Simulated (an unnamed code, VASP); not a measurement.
# Cross-check of Te2Pd between VASP and the unnamed code, part 2 of 2

Aim: how closely do two programs agree when they are given the same cell, functional and k mesh? The cell is taken from a series of runs on this material, whose earlier steps may have relaxed, scaled, displaced or heated it; both programs get it as it stands.

VASP 6.6.1 and the unnamed code.

So far: The structure; VASP: zone-centre phonons, LDA.

### Step 3. The unnamed code: zone-centre phonons, LDA

Level of this step: the unnamed code beside VASP: Kohn-Sham DFT, plane waves, LDA (unnamed code).

The unnamed code runs on its PAW soft_1 files.

The same cell, functional (in two slightly different forms), mesh and smearing now go to the unnamed code, which takes its cutoff from its data sets.

The input, input.yaml:

```yaml
crystal:
  lattice:
    - [3.9378981978, 0.0, 0.0]
    - [-1.9689490989, 3.2479236921, 0.0]
    - [0.0, 0.0, 31.0]
  atoms:
    - { symbol: Pd, position: [0.3270707931, 0.6541415862, 0.3225806452] }
    - { symbol: Te, position: [0.6697979368, 0.3395958736, 0.3705316101] }
    - { symbol: Te, position: [0.6697979368, 0.3395958736, 0.2746296802] }
  periodic: [true, true, false]
kpoints:
  mp_grid: { grid: [15, 15, 1] }
hamiltonian:
  xc: lda
  pseudopotentials: { kind: paw, paw: { folder: soft_1 }, xc_functional: pbe }
scf:
  occupations: { method: methfessel_paxton, width: 0.2 }
output:
  eigenvalues: true
phonons:
  method: dfpt
```

Launch:

```console
$ dft run input.yaml --threads 4 --pin off --max-ram 16384MiB --backend cpu --events-out ev --progress --plain --runs-dir out
```

Numbers of over 12 decimals in the logs are rounded to 6 here.

Log:

```text
Warning: crystal.symmetry: narrowed to the stabiliser of the run's FFT grids — unitary ops 4 → 2. A phonons.method: dfpt run fills in the rows of the dynamical matrix that it does not solve by its symmetry operations, which is exact only for operations that map its FFT grids onto themselves: filled in by any other, the frequencies could depend on the order in which like atoms are typed, or, by more than the grids' own error, on where the crystal sits among the grids' points. Excluded: 2 operations. The run can therefore solve more perturbations, solve them on more k-points, or both, and cost more. [rest of the remark cut]
Engine: dft, aarch64-unknown-linux-gnu
Pseudopotentials: kind: paw
Pseudopotential: Pd, paw, valence charge 18, recommended cutoff 420 eV (normal), soft_1/Pd.paw
Pseudopotential: Te, paw, valence charge 16, recommended cutoff 420 eV (normal), soft_1/Te.paw
Functional definition: SPW92
  exchange = slater_x
  correlation = pw_c
Crystal: 3 atoms, lattice volume = 396.490 Å³
Basis set: ecut = 420 eV, 7823 PW (Γ), exchange–correlation on 54×54×432 points (8 copies of the dense FFT grid, shifted against one another)
Bands: 30, of which v1, the nominal top of the filled ones, is band 25 counted from 1 (24 counted from 0)
Symmetry: 4 space group operations
k-points: 64 of 225 (irreducible under 2 space group operations, time reversal used)
Non-local potential: Pd, projectors of the file, l = 0: 2, l = 1: 2, l = 2: 2, l = 3: 1
Non-local potential: Te, projectors of the file, l = 0: 2, l = 1: 2, l = 2: 2, l = 3: 1
PAW form: soft (Blöchl's): semilocal exchange-correlation on the pseudo side does not see the compensation charge
PAW frozen core: Pd, regenerated for the run's functional, and the local potential with it (the file was generated under x = pbe(κ = 0.804, μ = 0.219515), c = pbe(β = 0.066725))
PAW frozen core: Te, regenerated for the run's functional, and the local potential with it (the file was generated under x = pbe(κ = 0.804, μ = 0.219515), c = pbe(β = 0.066725))
PAW one-centre angular grid: Pd, 590 points (default); XC on 64 Gauss nodes
PAW one-centre angular grid: Te, 590 points (default); XC on 64 Gauss nodes
Initial density: superposition of atomic densities (neutral atoms: chi_scale 0, normalization atom)
Initial wavefunctions: pseudopotential atomic-orbital guess
Functional: x = slater, c = lda
SCF iter   1: F=—  HF=-20502.176259 eV  |F-HF|=—  |Δ(HF+E_count)|=         —  Δρ=6.00e-2  dr2=2.19e1  ethr=3.10e-3  ⟨swp⟩=16.4  Hψ=14372  notcnv=0
preconditioner: auto → LDOS  [metal: Δε(μ)=0.010 eV  Ē_g=7.822 eV  σ=0.200 eV  W_gap=0.04  n_scr=38 (ndim 8)  ℏωp=8.7 eV  f_vac=0.769  D(μ)=2.45/eV (n_scr^D=10)  β→1.0]
SCF iter   2: F=—  HF=-20499.770151 eV  |F-HF|=—  |Δ(HF+E_count)|=    2.41e0  S|Δr|=    0.00e0  Δρ=1.92e-2  dr2=1.45e0  ethr=3.10e-3  ⟨swp⟩=4.0  Hψ=5448  notcnv=0  defer=2
SCF iter   3: F=—  HF=-20499.418619 eV  |F-HF|=—  |Δ(HF+E_count)|=   3.52e-1  S|Δr|=    0.00e0  Δρ=1.29e-2  dr2=6.53e-1  ethr=2.91e-3  ⟨swp⟩=4.1  Hψ=5406  notcnv=0  defer=2
SCF iter   4: F=—  HF=-20499.280113 eV  |F-HF|=—  |Δ(HF+E_count)|=   1.39e-1  S|Δr|=    0.00e0  Δρ=5.52e-3  dr2=1.20e-1  ethr=1.31e-3  ⟨swp⟩=3.5  Hψ=4432  notcnv=0  defer=2
SCF iter   5: F=—  HF=-20499.257214 eV  |F-HF|=—  |Δ(HF+E_count)|=   2.29e-2  S|Δr|=    0.00e0  Δρ=1.26e-3  dr2=8.98e-3  ethr=2.40e-4  ⟨swp⟩=2.8  Hψ=3742  notcnv=0  defer=2
SCF iter   6: F=—  HF=-20499.256238 eV  |F-HF|=—  |Δ(HF+E_count)|=   9.76e-4  S|Δr|=    0.00e0  Δρ=3.09e-4  dr2=5.04e-4  ethr=1.80e-5  ⟨swp⟩=2.0  Hψ=2992  notcnv=0  defer=2
SCF iter   7: F=—  HF=-20499.256114 eV  |F-HF|=—  |Δ(HF+E_count)|=   1.24e-4  S|Δr|=    0.00e0  Δρ=4.03e-5  dr2=1.34e-5  ethr=1.01e-6  ⟨swp⟩=3.2  Hψ=4226  notcnv=0  defer=2
SCF iter   8: F=—  HF=-20499.256122 eV  |F-HF|=—  |Δ(HF+E_count)|=   8.36e-6  S|Δr|=    0.00e0  Δρ=2.58e-5  dr2=3.08e-6  ethr=2.68e-8  ⟨swp⟩=3.3  Hψ=4242  notcnv=0  defer=2
SCF iter   9: F=—  HF=-20499.256198 eV  |F-HF|=—  |Δ(HF+E_count)|=   7.57e-5  S|Δr|=    0.00e0  Δρ=8.18e-6  dr2=3.50e-7  ethr=6.15e-9  ⟨swp⟩=3.0  Hψ=3923  notcnv=0  defer=2
SCF iter  10: F=—  HF=-20499.256198 eV  |F-HF|=—  |Δ(HF+E_count)|=   1.86e-9  S|Δr|=    0.00e0  Δρ=3.01e-6  dr2=4.04e-8  ethr=7.01e-10  ⟨swp⟩=3.0  Hψ=4138  notcnv=0  defer=2
SCF iter  11: F=—  HF=-20499.256198 eV  |F-HF|=—  |Δ(HF+E_count)|=   5.81e-8  S|Δr|=    0.00e0  Δρ=6.74e-7  dr2=2.68e-9  ethr=8.09e-11  ⟨swp⟩=3.9  Hψ=4600  notcnv=0  defer=2
SCF iter  12: F=—  HF=-20499.256198 eV  |F-HF|=—  |Δ(HF+E_count)|=   4.50e-9  S|Δr|=    0.00e0  Δρ=2.35e-7  dr2=2.99e-10  ethr=5.36e-12  ⟨swp⟩=3.0  Hψ=3782  notcnv=0  defer=2
SCF iter  13: F=—  HF=-20499.256198 eV  |F-HF|=—  |Δ(HF+E_count)|=   1.32e-9  S|Δr|=    0.00e0  Δρ=8.86e-8  dr2=3.19e-11  ethr=1.00e-12  ⟨swp⟩=3.1  Hψ=3855  notcnv=0  defer=2
SCF iter  14: F=-20499.256198 eV  HF=-20499.256198 eV  |F-HF|=3.93e-10  |Δ(HF+E_count)|=   2.21e-9  S|Δr|=    0.00e0  Δρ=2.59e-8  dr2=3.97e-12  ethr=1.00e-12  ⟨swp⟩=16.5  Hψ=15197  notcnv=0
SCF 1 converged in 14 iterations: F = -20499.256198 eV  dr2 = 3.97e-12
  greatest PAW one-centre occupation: 0.999 electrons in one spin orbital (limit 2), on the Te atom at site 2 (counted from 0), in its partial waves of l = 2
DFPT response loops at Γ: preconditioner auto → none (partly filled bands, converged f_vac=0.771); β = 0.50; Broyden in place of MSR1
SCF converged after 14 iterations
Stability not checked: this state was not tested for a lower state beside it, because cold or Methfessel-Paxton smearing, or corrected tetrahedra, fill the levels in a way that the test cannot read (fill_not_monotonic; see scf.lower_state_search)
Free energy (F): -20499.256198 eV
Harris-Foulkes:  -20499.256198 eV  (|F-HF|=3.93e-10)
Internal energy: -20499.247669 eV  (E = F + TS)
E sigma→0 (E₀):  -20499.254066 eV
Entropy (-TS):   -0.008528 eV (-2.843 meV/atom)
Fermi energy:    -4.335746 eV
--- Per-component energies (eV) ---
  E_band       = -1551.185873
  E_kinetic    = 796.854924
  E_local      = -116490.239737  (includes V_loc(G=0)·N_el)
  E_nonlocal   = 518.199844
  E_hartree    = 57613.969641
  E_xc         = -382.335844
  E_vxc        = -380.819175  (∫ρ·V_xc dr)
  E_paw        = -12719.352321  (= ΣΔE_a)
  E_vpaw       = -1223.121754  (= ΣTr[D̂ρ^β])
  E_aug_tail   = 0.000335  (compensation charges beyond the density's cutoff)
  E_ewald      = 50161.617469
  E_core_change = 2.038019  (= ΣΔE_core)
  E_smearing   = -0.008528  (= −TS)
  E_closure    = -0.000000  (closes the sum)
  Σ components = -20499.256198   (vs F -20499.256198, Δ=0.00e0)
--- Band table (eV; the first three rows and the last of 64) ---
  k-point 0: bands = [... 21 lower, -6.8630, -5.2955, -3.6718, -3.2940, -3.2491, -3.1946, -1.0839 (-1.0840°), -0.5108, ... 1 higher]
  k-point 1: bands = [... 21 lower, -6.8846, -5.2311, -3.8069, -3.6416, -3.4693, -3.2483, -0.8474 (-0.8477°), -0.3672, ... 1 higher]
  k-point 2: bands = [... 21 lower, -6.9600, -5.0853, -4.3355, -4.1589, -4.0589, -3.2469, -0.5561 (-0.5567°), -0.0619, ... 1 higher]
  k-point 63: bands = [... 21 lower, -7.8369, -6.9860, -6.6481, -5.8503, -4.2584, -3.1572, -0.3624, 1.2515, ... 1 higher]
  ° read free of the cell's end (the report's vacuum.weakly_bound_levels)
--- Phonons (Γ-DFPT): 9 representative perturbations + reference, on 64 of 225 k-points (Σ response iterations 43) ---
  ASR residual: 6.704e-5 → 0.000e0 eV/Å²; symmetrization residual: 3.298e-5 eV/Å²
  The last average, over the group as it would stand without the narrowing to the FFT grids, took up to 7.739e-6 eV/Å² of the zone centre's force constants
  ASR residual per site (eV/Å²): 6.70e-5 1.34e-5 1.58e-5
  Γ frequencies (cm⁻¹): 0.00 0.00 0.00 95.83 98.49 145.58 147.88 154.95 158.00
  non-analytic LO–TO correction: not included (Born effective charges unavailable; polar crystals: no LO–TO splitting at Γ)
```

Elapsed: 5.3 min, on 4 threads of Arm Neoverse V1, shared host; peak memory 2.4 GiB.

### Step 4. Comparison

Known differences besides the potentials themselves: the unnamed code cuts the interaction across the vacuum, VASP repeats the sheet without a dipole correction; the data sets hold 50 valence electrons in the unnamed code (on its PAW soft_1 files) and 22 in VASP; the cutoff is 420 eV in the unnamed code and 500 eV in VASP; VASP's log shows a relativistic correction to its local exchange, the unnamed code's none. Total energies have different zeros and are not compared.

The two programs side by side:

| quantity | unnamed code | VASP | difference |
| --- | --- | --- | --- |
| optical mode 1 (cm⁻¹) | 95.8 | 96.1 | -0.30 % |
| optical mode 2 (cm⁻¹) | 98.5 | 98.7 | -0.24 % |
| optical mode 3 (cm⁻¹) | 145.6 | 147.0 | -0.99 % |
| optical mode 4 (cm⁻¹) | 147.9 | 148.4 | -0.34 % |
| optical mode 5 (cm⁻¹) | 154.9 | 155.3 | -0.24 % |
| optical mode 6 (cm⁻¹) | 158.0 | 158.6 | -0.36 % |

Modes are paired by rising frequency, not by their patterns, so a pair may set unlike modes beside each other; they are those without the splitting of longitudinal modes. Where the cell holds vacuum, a pressure given here is an average over it and none of the material.

### Step 5. What came out

| Property | Result |
| --- | --- |
| r.m.s. difference of the optical zone-centre modes, each program's sorted by frequency (zone-centre phonons, LDA) | 0.71 cm⁻¹ |
| difference in optical mode 3 (zone-centre phonons, LDA) | -1.0 % |

In words: The r.m.s. difference of the optical zone-centre modes, each program's sorted by frequency is 0.71 cm⁻¹ (zone-centre phonons, LDA). The data sets hold unlike numbers of valence electrons (50 in the unnamed code and 22 in VASP), so part of the differences may come from the potentials. Among the rows given in per cent, the largest difference of the zone-centre phonons, LDA pair is in optical mode 3, -1.0 %. How closely two codes agree says nothing of how well the functional describes the real material.

[Lines on the potential files, build, host, timing and source positions are cut from VASP's logs without a mark.]

[Logs are printed without paths, hosts, clocks, repeated set-up lines and the standing remarks that a program may print on its own settings, such as how far it seeks lower states.]

[Hosts, paths, dates, database ids (printed as entryN), source tags and the programs' standing remarks are cut or masked in the printed files.]

[VASP runs that did not converge can be left out without a line of their own.]
